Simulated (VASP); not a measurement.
A VASP calculation is set up with these files.

### KPOINTS
```
Automatic mesh
0
Gamma
11 11 11
0 0 0
```

**POSCAR**
```
VN
1
    0.0000000000     2.1114327943     2.1114292138
    2.1113925636     0.0000000000     2.1114068689
    2.1113870095     2.1113733089     0.0000000000
V N
1 1
Direct
  0.0000000000   0.0000000000   0.0000000000
  0.5000000000   0.5000000000   0.5000000000
```

**INCAR**
```
SYSTEM = VN
PREC = Accurate
ENCUT = 520
EDIFF = 1E-6
NELM = 100
ALGO = Normal
LREAL = .FALSE.
LASPH = .TRUE.
ISMEAR = 1
SIGMA = 0.1
GGA = PE
LMAXMIX = 4
LWAVE = .FALSE.
LCHARG = .FALSE.
ISIF = 2
```

POTCAR, in this order: V_sv N (PBE.64 set). Program: vasp_std.

The run wrote:

### standard output
```
 POSCAR found type information on POSCAR V N
 POSCAR found :  2 types and       2 ions
 Reading from existing POTCAR
 Reading from existing POTCAR

 -----------------------------------------------------------------------------
|                                                                             |
|           W    W    AA    RRRRR   N    N  II  N    N   GGGG   !!!           |
|           W    W   A  A   R    R  NN   N  II  NN   N  G    G  !!!           |
|           W    W  A    A  R    R  N N  N  II  N N  N  G       !!!           |
|           W WW W  AAAAAA  RRRRR   N  N N  II  N  N N  G  GGG   !            |
|           WW  WW  A    A  R   R   N   NN  II  N   NN  G    G                |
|           W    W  A    A  R    R  N    N  II  N    N   GGGG   !!!           |
|                                                                             |
|     Inconsistent Bravais lattice types found for crystalline and            |
|     reciprocal lattice:                                                     |
|                                                                             |
|        Crystalline: face-centered cubic                                     |
|        Reciprocal : base-centered monoclinic                                |
|                    (instead of body-centered cubic)                         |
|                                                                             |
|     In most cases this is due to inaccuracies in the specification of       |
|     the crytalline lattice vectors.                                         |
|                                                                             |
|     Suggested SOLUTIONS:                                                    |
|      ) Refine the lattice parameters of your structure,                     |
|      ) and/or try changing SYMPREC.                                         |
|                                                                             |
 -----------------------------------------------------------------------------

 LDA part: xc-table for (Slater+PW92), standard interpolation

 -----------------------------------------------------------------------------
|                                                                             |
|     EEEEEEE  RRRRRR   RRRRRR   OOOOOOO  RRRRRR      ###     ###     ###     |
|     E        R     R  R     R  O     O  R     R     ###     ###     ###     |
|     E        R     R  R     R  O     O  R     R     ###     ###     ###     |
|     EEEEE    RRRRRR   RRRRRR   O     O  RRRRRR       #       #       #      |
|     E        R   R    R   R    O     O  R   R                               |
|     E        R    R   R    R   O     O  R    R      ###     ###     ###     |
|     EEEEEEE  R     R  R     R  OOOOOOO  R     R     ###     ###     ###     |
|                                                                             |
|     IBZKPT: not all point group operations associated with the symmetry     |
|     operators of the crystalline lattice are members of the point group     |
|     of the reciprocal lattice.                                              |
|                                                                             |
|       ---->  I REFUSE TO CONTINUE WITH THIS SICK JOB ... BYE!!! <----       |
|                                                                             |
 -----------------------------------------------------------------------------
```

Question: Read input and log: which fault does this run have?
A. Methfessel-Paxton smearing was used on a material with a gap
B. SIGMA is far too large
C. EDIFF is too loose for the force threshold
D. the lattice vectors carry noise near SYMPREC

Answer: D, the lattice vectors carry noise near SYMPREC. VASP stops with an error: IBZKPT: not all point group operations associated with the symmetry operators of the crystalline lattice are members of the point group of the reciprocal lattice. ----> I REFUSE TO CONTINUE WITH THIS SICK JOB ... BYE!!! <----

To mend it, correct POSCAR.
### POSCAR
```
VN
1
    0.0000000000     2.1114000000     2.1114000000
    2.1114000000     0.0000000000     2.1114000000
    2.1114000000     2.1114000000     0.0000000000
V N
1 1
Direct
  0.0000000000   0.0000000000   0.0000000000
  0.5000000000   0.5000000000   0.5000000000
```
The mended run (PBE GGA, plane waves, VASP's PBE PAW potentials (set 64)) converges, and its OSZICAR ends with
```
   1 F= -.19212295E+02 E0= -.19212361E+02  d E =0.197502E-03
```

The compound is VN in the rock salt structure, which distorts at low temperature. The cell was not relaxed at this level. The run is not spin-polarised, so no magnetic state was tried.
